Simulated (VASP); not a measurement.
Calculation: PBE GGA, VASP's PBE PAW potentials (set 64) (plane waves; VASP 6.6.1).

VASP ran on this input.

POSCAR:
```
O2
1.0
 12.0000000000   0.0000000000   0.0000000000
  0.0000000000  12.5000000000   0.0000000000
  0.0000000000   0.0000000000  13.0000000000
O
2
Cart
  6.0000000000   6.2500000000   7.1229730000
  6.0000000000   6.2500000000   5.8770270000
```

INCAR:
```
SYSTEM  =  O2
PREC  =  Normal; ENCUT  =  450; LREAL  =  Auto
LASPH  =  .True.; SYMPREC  =  1E-4
EDIFF  =  1E-5; NELM  =  100; NELMIN  =  4
ALGO  =  Normal
ISMEAR  =  0; SIGMA  =  0.05
GGA  =  PE
ISPIN  =  2; MAGMOM  =  2*1.0000; NUPDOWN  =  2
IBRION  =  2; NSW  =  70; ISIF  =  2
EDIFFG  =  -0.03
LWAVE  =  .True.; LCHARG  =  .False.; LORBIT  =  10
```

### KPOINTS
```
Automatic mesh
0
Gamma
1 1 1
0 0 0
```

POTCAR, in this order: O (PBE.64 set). Program: vasp_gam.

Output

**OSZICAR**
```
       N       E                     dE             d eps       ncg     rms          rms(c)
DAV:   1     0.123645754952E+03    0.12365E+03   -0.28754E+03    68   0.538E+02
DAV:   2     0.335652996814E+02   -0.90080E+02   -0.88858E+02    71   0.110E+02
DAV:   3    -0.686999699345E+01   -0.40435E+02   -0.39935E+02    69   0.821E+01
DAV:   4    -0.974258238424E+01   -0.28726E+01   -0.28679E+01    61   0.234E+01
DAV:   5    -0.979661642025E+01   -0.54034E-01   -0.54028E-01    50   0.334E+00    0.636E+00
DAV:   6    -0.960974302892E+01    0.18687E+00   -0.11553E+00    44   0.100E+01    0.298E+00
DAV:   7    -0.986903050177E+01   -0.25929E+00   -0.19300E-01    47   0.440E+00    0.147E+00
DAV:   8    -0.986792533379E+01    0.11052E-02   -0.68672E-02    53   0.226E+00    0.432E-01
DAV:   9    -0.987396818538E+01   -0.60429E-02   -0.54702E-03    44   0.705E-01    0.192E-01
DAV:  10    -0.987486902806E+01   -0.90084E-03   -0.83759E-04    47   0.287E-01    0.480E-02
DAV:  11    -0.987505680915E+01   -0.18778E-03   -0.75339E-05    44   0.829E-02    0.164E-02
DAV:  12    -0.987515420983E+01   -0.97401E-04   -0.17529E-05    50   0.346E-02    0.734E-03
DAV:  13    -0.987523619122E+01   -0.81981E-04   -0.52566E-06    50   0.169E-02    0.440E-03
DAV:  14    -0.987530951445E+01   -0.73323E-04   -0.41012E-06    47   0.136E-02    0.279E-03
DAV:  15    -0.987536675570E+01   -0.57241E-04   -0.51140E-06    50   0.128E-02    0.177E-03
DAV:  16    -0.987542753944E+01   -0.60784E-04   -0.23484E-06    44   0.886E-03    0.117E-03
DAV:  17    -0.987547588106E+01   -0.48342E-04   -0.16750E-06    50   0.697E-03    0.585E-04
DAV:  18    -0.987549956595E+01   -0.23685E-04   -0.69650E-07    56   0.446E-03    0.450E-04
DAV:  19    -0.987552141349E+01   -0.21848E-04   -0.77325E-07    44   0.455E-03    0.247E-04
DAV:  20    -0.987552931337E+01   -0.78999E-05   -0.20631E-07    50   0.224E-03
   1 F= -.98755293E+01 E0= -.98755293E+01  d E =-.987553E+01  mag=     2.0000
       N       E                     dE             d eps       ncg     rms          rms(c)
DAV:   1    -0.965477505875E+01    0.22075E+00   -0.20957E+01    56   0.416E+01    0.172E+00
DAV:   2    -0.966596405128E+01   -0.11189E-01   -0.30575E-01    44   0.546E+00    0.833E-01
DAV:   3    -0.967070439910E+01   -0.47403E-02   -0.17844E-02    47   0.127E+00    0.370E-01
DAV:   4    -0.967147659204E+01   -0.77219E-03   -0.10560E-02    44   0.831E-01    0.125E-01
DAV:   5    -0.967234263429E+01   -0.86604E-03   -0.80763E-04    44   0.248E-01    0.681E-02
DAV:   6    -0.967282047609E+01   -0.47784E-03   -0.98318E-05    47   0.884E-02    0.228E-02
DAV:   7    -0.967301408662E+01   -0.19361E-03   -0.18838E-05    47   0.439E-02    0.486E-03
DAV:   8    -0.967309715023E+01   -0.83064E-04   -0.27886E-06    47   0.109E-02    0.319E-03
DAV:   9    -0.967321812362E+01   -0.12097E-03   -0.10975E-05    47   0.167E-02    0.129E-03
DAV:  10    -0.967325186585E+01   -0.33742E-04   -0.20777E-06    44   0.718E-03    0.974E-04
DAV:  11    -0.967328988346E+01   -0.38018E-04   -0.24362E-06    47   0.725E-03    0.581E-04
DAV:  12    -0.967331197735E+01   -0.22094E-04   -0.11274E-06    44   0.498E-03    0.371E-04
DAV:  13    -0.967331973609E+01   -0.77587E-05   -0.13595E-07    44   0.251E-03
   2 F= -.96733197E+01 E0= -.96733197E+01  d E =0.202210E+00  mag=     2.0000
       N       E                     dE             d eps       ncg     rms          rms(c)
DAV:   1    -0.987518657957E+01   -0.20187E+00   -0.15212E+01    56   0.351E+01    0.152E+00
DAV:   2    -0.987241059259E+01    0.27760E-02   -0.18482E-01    47   0.442E+00    0.653E-01
DAV:   3    -0.987800067648E+01   -0.55901E-02   -0.11512E-02    56   0.107E+00    0.289E-01
DAV:   4    -0.987940148687E+01   -0.14008E-02   -0.34021E-03    50   0.504E-01    0.105E-01
DAV:   5    -0.988018567372E+01   -0.78419E-03   -0.23042E-04    44   0.144E-01    0.503E-02
DAV:   6    -0.988051113499E+01   -0.32546E-03   -0.58540E-05    50   0.793E-02    0.121E-02
DAV:   7    -0.988058639061E+01   -0.75256E-04   -0.79692E-06    50   0.295E-02    0.388E-03
DAV:   8    -0.988063195520E+01   -0.45565E-04   -0.18082E-06    53   0.881E-03    0.254E-03
DAV:   9    -0.988069257763E+01   -0.60622E-04   -0.47389E-06    50   0.110E-02    0.105E-03
DAV:  10    -0.988071606783E+01   -0.23490E-04   -0.79078E-07    44   0.461E-03    0.819E-04
DAV:  11    -0.988074333724E+01   -0.27269E-04   -0.15430E-06    44   0.629E-03    0.415E-04
DAV:  12    -0.988075488837E+01   -0.11551E-04   -0.31961E-07    44   0.315E-03    0.317E-04
DAV:  13    -0.988075883067E+01   -0.39423E-05   -0.50162E-08    47   0.146E-03
   3 F= -.98807588E+01 E0= -.98807588E+01  d E =-.522952E-02  mag=     2.0000
```

OUTCAR:
```
------------------------ aborting loop because EDIFF is reached ----------------------------------------
  FORCE on cell =-STRESS in cart. coord.  units (eV):
  Direction    XX          YY          ZZ          XY          YZ          ZX
  --------------------------------------------------------------------------------------
  Total       -0.4610088     -0.4771904     -0.3196101     -0.0000000      0.0000000      0.0000000
  in kB       -0.3787784     -0.3920736     -0.2626011     -0.0000000      0.0000000      0.0000000
  external PRESSURE =      -0.3444844 kB  Pullay stress =       0.0000000 kB
  volume of cell :     1950.00
      direct lattice vectors                 reciprocal lattice vectors
    12.000000000  0.000000000  0.000000000     0.083333333  0.000000000  0.000000000
     0.000000000 12.500000000  0.000000000     0.000000000  0.080000000  0.000000000
     0.000000000  0.000000000 13.000000000     0.000000000  0.000000000  0.076923077
 POSITION                                       TOTAL-FORCE (eV/Angst)
 -----------------------------------------------------------------------------------
      6.00000      6.25000      7.11675         0.000000     -0.000000      0.016462
      6.00000      6.25000      5.88325         0.000000      0.000000     -0.016462
 -----------------------------------------------------------------------------------
    total drift:                                0.000000     -0.000000      0.000000
  FREE ENERGIE OF THE ION-ELECTRON SYSTEM (eV)
  ---------------------------------------------------
  free  energy   TOTEN  =        -9.8807588307 eV

  energy  without entropy=       -9.8807588307  energy(sigma->0) =       -9.88075883

 total charge

# of ion       s       p       d       tot
------------------------------------------
    1        1.622   3.278   0.000   4.900
    2        1.622   3.278   0.000   4.900
--------------------------------------------------
tot          3.243   6.556   0.000   9.799

 magnetization (x)

# of ion       s       p       d       tot
------------------------------------------
    1        0.010   0.802   0.000   0.812
    2        0.010   0.802   0.000   0.812
--------------------------------------------------
tot          0.020   1.604   0.000   1.625

 reached required accuracy - stopping structural energy minimisation
```
(Selected blocks of OUTCAR.)

### CONTCAR
```
O2
   1.00000000000000
    12.0000000000000000    0.0000000000000000    0.0000000000000000
     0.0000000000000000   12.5000000000000000    0.0000000000000000
     0.0000000000000000    0.0000000000000000   13.0000000000000000
  O
     2
Direct
     0.5000000000000000    0.5000000000000000    0.5474422851532930
     0.5000000000000000    0.5000000000000000    0.4525577148467070
```

Only the atoms relax here: the box is held fixed (ISIF = 2), as it should be for a lone molecule in vacuum. The stress printed at the end is mostly Pulay stress from the finite plane-wave cutoff, not a physical pressure to relax away.

The cell is a molecule in a box.
